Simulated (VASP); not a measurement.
Here is the system:

```
CELL_PARAMETERS angstrom
      2.80892     0.00000     0.00000
      0.00000     2.80892     0.00000
      0.00000     0.00000     2.80892
ATOMIC_POSITIONS crystal
  Cr 0.00000 0.00000 0.00000
  Cr 0.50000 0.50000 0.50000
```

Method: AM05 GGA, VASP's PBE PAW potentials (set 64) (plane waves; VASP). Settings: 520 eV cut-off, 14×14×14 Γ-centred mesh, tetrahedra with Blöchl corrections, potentials Cr_pv.

Tabulate the total density of states (states/eV per cell) against energy (eV; zero at the valence-band maximum or, without a gap, the Fermi level).

```json
[
 {"E (eV)": "-9.94", "DOS (states/eV)": "0.00"},
 {"E (eV)": "-9.56", "DOS (states/eV)": "0.00"},
 {"E (eV)": "-9.27", "DOS (states/eV)": "0.00"},
 {"E (eV)": "-8.89", "DOS (states/eV)": "0.00"},
 {"E (eV)": "-8.60", "DOS (states/eV)": "0.00"},
 {"E (eV)": "-8.22", "DOS (states/eV)": "0.00"},
 {"E (eV)": "-7.84", "DOS (states/eV)": "0.04"},
 {"E (eV)": "-7.55", "DOS (states/eV)": "0.08"},
 {"E (eV)": "-7.17", "DOS (states/eV)": "0.11"},
 {"E (eV)": "-6.88", "DOS (states/eV)": "0.14"},
 {"E (eV)": "-6.50", "DOS (states/eV)": "0.17"},
 {"E (eV)": "-6.21", "DOS (states/eV)": "0.21"},
 {"E (eV)": "-5.83", "DOS (states/eV)": "0.25"},
 {"E (eV)": "-5.45", "DOS (states/eV)": "0.32"},
 {"E (eV)": "-5.16", "DOS (states/eV)": "0.39"},
 {"E (eV)": "-4.78", "DOS (states/eV)": "0.59"},
 {"E (eV)": "-4.50", "DOS (states/eV)": "1.73"},
 {"E (eV)": "-4.11", "DOS (states/eV)": "2.08"},
 {"E (eV)": "-3.73", "DOS (states/eV)": "3.06"},
 {"E (eV)": "-3.44", "DOS (states/eV)": "2.29"},
 {"E (eV)": "-3.06", "DOS (states/eV)": "1.35"},
 {"E (eV)": "-2.78", "DOS (states/eV)": "0.94"},
 {"E (eV)": "-2.39", "DOS (states/eV)": "4.14"},
 {"E (eV)": "-2.01", "DOS (states/eV)": "3.07"},
 {"E (eV)": "-1.73", "DOS (states/eV)": "3.06"},
 {"E (eV)": "-1.34", "DOS (states/eV)": "4.22"},
 {"E (eV)": "-1.06", "DOS (states/eV)": "2.90"},
 {"E (eV)": "-0.68", "DOS (states/eV)": "1.12"},
 {"E (eV)": "-0.29", "DOS (states/eV)": "1.12"},
 {"E (eV)": "-0.01", "DOS (states/eV)": "1.28"},
 {"E (eV)": "0.38", "DOS (states/eV)": "2.44"},
 {"E (eV)": "0.66", "DOS (states/eV)": "3.30"},
 {"E (eV)": "1.04", "DOS (states/eV)": "4.63"},
 {"E (eV)": "1.33", "DOS (states/eV)": "4.16"},
 {"E (eV)": "1.71", "DOS (states/eV)": "4.42"}
]
```
The table stops at 1.71 eV because only 16 bands were computed: further up, states are missing from the curve, and its upper end may already lack some. Within 2 eV below the Fermi level the largest weight inside VASP's projection spheres is Cr d.

The crystal is bcc Cr, in the two-atom cubic cell that could hold antiferromagnetic order. It was relaxed first, which changed the volume by -7 %. The run is not spin-polarised, so this is the non-magnetic state, and chromium's antiferromagnetic order was not tried.
